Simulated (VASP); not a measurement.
Output of a VASP run:

OSZICAR:
```
       N       E                     dE             d eps       ncg     rms          rms(c)
DAV:   1     0.172466803051E+03    0.17247E+03   -0.14299E+04  1472   0.157E+03
DAV:   2    -0.115131720233E+02   -0.18398E+03   -0.18079E+03  1936   0.305E+02
DAV:   3    -0.187863300015E+02   -0.72732E+01   -0.72657E+01  1904   0.705E+01
DAV:   4    -0.189155730589E+02   -0.12924E+00   -0.12923E+00  1912   0.814E+00
DAV:   5    -0.189203238659E+02   -0.47508E-02   -0.47508E-02  2056   0.103E+00    0.845E+00
DAV:   6    -0.171082572959E+02    0.18121E+01   -0.10142E+01  1488   0.247E+01    0.418E+00
DAV:   7    -0.171013957217E+02    0.68616E-02   -0.36405E-01  1880   0.557E+00    0.209E+00
DAV:   8    -0.171189927308E+02   -0.17597E-01   -0.60249E-02  1696   0.304E+00    0.278E-01
DAV:   9    -0.171280220871E+02   -0.90294E-02   -0.14599E-02  1872   0.894E-01    0.151E-01
DAV:  10    -0.171307089401E+02   -0.26869E-02   -0.40070E-03  1512   0.472E-01    0.438E-02
DAV:  11    -0.171306998136E+02    0.91264E-05   -0.41997E-04  2016   0.161E-01    0.213E-02
DAV:  12    -0.171307182835E+02   -0.18470E-04   -0.79226E-05  1472   0.676E-02    0.282E-03
DAV:  13    -0.171307187742E+02   -0.49070E-06   -0.17225E-06  2032   0.103E-02    0.225E-03
DAV:  14    -0.171307191902E+02   -0.41597E-06   -0.13602E-07  1344   0.330E-03    0.314E-04
DAV:  15    -0.171307192582E+02   -0.67997E-07   -0.37413E-08  1272   0.164E-03
   1 F= -.17130719E+02 E0= -.17130719E+02  d E =-.120907E-10
```

### OUTCAR
```
------------------------ aborting loop because EDIFF is reached ----------------------------------------
  FORCE on cell =-STRESS in cart. coord.  units (eV):
  Direction    XX          YY          ZZ          XY          YZ          ZX
  --------------------------------------------------------------------------------------
  Total       -0.0727457     -0.0732824     -0.0727457      0.0000000      0.0000000      0.2384001
  in kB       -1.8749645     -1.8887988     -1.8749645      0.0000000      0.0000000      6.1445813
  external PRESSURE =      -1.8795759 kB  Pullay stress =       0.0000000 kB
  volume of cell :       62.16
      direct lattice vectors                 reciprocal lattice vectors
    -0.031442184  3.144218382  3.144218382    -0.157447558  0.159022033  0.157447558
     3.112776198  0.000000000  3.112776198     0.160628316 -0.159022033  0.160628316
     3.144218382  3.144218382 -0.031442184     0.157447558  0.159022033 -0.157447558
 POSITION                                       TOTAL-FORCE (eV/Angst)
 -----------------------------------------------------------------------------------
      0.00000      0.00000      0.00000        -0.000000     -0.000000      0.000000
      1.55639      1.57211      1.55639        -0.000000      0.046150     -0.000000
      4.66916      4.71633      4.66916         0.000000     -0.046150      0.000000
 -----------------------------------------------------------------------------------
    total drift:                                0.000000      0.000000      0.000000
  FREE ENERGIE OF THE ION-ELECTRON SYSTEM (eV)
  ---------------------------------------------------
  free  energy   TOTEN  =       -17.1307192582 eV

  energy  without entropy=      -17.1307192581  energy(sigma->0) =      -17.13071926
```
(Selected blocks of OUTCAR.)

### POSCAR
```
BaF2
1
   -0.0314421838     3.1442183820     3.1442183820
    3.1127761982     0.0000000000     3.1127761982
    3.1442183820     3.1442183820    -0.0314421838
Ba F
1 2
Direct
  0.0000000000   0.0000000000   0.0000000000
  0.2500000000   0.2500000000   0.2500000000
  0.7500000000   0.7500000000   0.7500000000
```

Question: Write an INCAR and KPOINTS that could have produced this output.

Answer: One answer among several that fit: the input of the run itself, PBE GGA, plane waves, VASP's PBE PAW potentials (set 64).

INCAR:
```
SYSTEM = BaF2
PREC = Accurate; ENCUT = 600; LREAL = .FALSE.
LASPH = .TRUE.
EDIFF = 1E-7; NELM = 100; ALGO = Normal
LMAXMIX = 4
ISMEAR = 0; SIGMA = 0.05
GGA = PE
ISIF = 2
LWAVE = .FALSE.; LCHARG = .FALSE.
```

KPOINTS:
```
Automatic mesh
0
Gamma
6 6 6
0 0 0
```

POTCAR, in this order: Ba_sv F (PBE.64 set). Program: vasp_std.

The compound is BaF2 in the fluorite structure. This cell was strained or had an atom moved on purpose.
